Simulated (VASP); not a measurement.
A convergence study with VASP on InP (space group no. 216 when undisturbed): a few settings are varied, all else stays as given below, so the limit is that of these other settings. One atom is moved off its site, so that forces are finite.

```
InP
1.0
    0.00000     2.92619     2.92619
    2.92619     0.00000     2.92619
    2.92619     2.92619     0.00000
In P
1 1
Cartesian
  0.02887   0.02887   0.02887
  1.46310   1.46310   1.46310
```

Computed with LDA (Ceperley-Alder, Perdew-Zunger), VASP's LDA PAW potentials (set 64) (plane waves; VASP 6.6.1). The last row used: 300 eV cut-off, 17×17×17 Γ-centred mesh shifted by (0.5, 0.5, 0.5), Fermi-Dirac smearing of 0.020 eV, potentials In_d P.

Unless said otherwise, spin-orbit coupling is left out, though it shifts the bands of the heavy elements here. Gaps are read on the run's mesh. All meshes here are shifted by (0.5, 0.5, 0.5) and so miss Γ, where InP has its direct gap: every gap listed is too large, and it is still falling at the densest mesh, though energy and pressure have settled.

| setting | E (eV/atom) | pressure (GPa) | gap on the mesh (eV) | irreducible k-points |
|---|---|---|---|---|
| 2×2×2 mesh | -4.7753 | -0.93 | 2.087 | 5 |
| 3×3×3 mesh | -4.8243 | -1.14 | 1.547 | 16 |
| 4×4×4 mesh | -4.8292 | -1.14 | 1.527 | 30 |
| 5×5×5 mesh | -4.8299 | -1.14 | 1.373 | 58 |
| 6×6×6 mesh | -4.8301 | -1.14 | (withheld) | 91 |
| 7×7×7 mesh | -4.8301 | -1.14 | 1.133 | 144 |
| 8×8×8 mesh | -4.8301 | -1.14 | 1.032 | 204 |
| 9×9×9 mesh | -4.8301 | -1.14 | 0.953 | 290 |
| 10×10×10 mesh | -4.8301 | -1.14 | 0.890 | 385 |
| 11×11×11 mesh | -4.8301 | -1.14 | 0.839 | 512 |
| 13×13×13 mesh | -4.8301 | -1.14 | (withheld) | 826 |
| 14×14×14 mesh | -4.8301 | -1.14 | 0.731 | 1015 |
| 15×15×15 mesh | -4.8301 | -1.14 | 0.706 | 1248 |
| 17×17×17 mesh | -4.8301 | -1.14 | 0.665 | 1794 |

### Question
Fill in the missing entries.

### Answer

- 13×13×13 mesh, gap on the mesh (eV): 0.761
- 6×6×6 mesh, gap on the mesh (eV): 1.262

Left out are rungs that failed or repeat a setting and relaxations that didn't move; long series are thinned to 24 rows.

The structure is a typed InP crystal (space group no. 216). The cell was not relaxed at this level, it is distorted from the ideal structure.
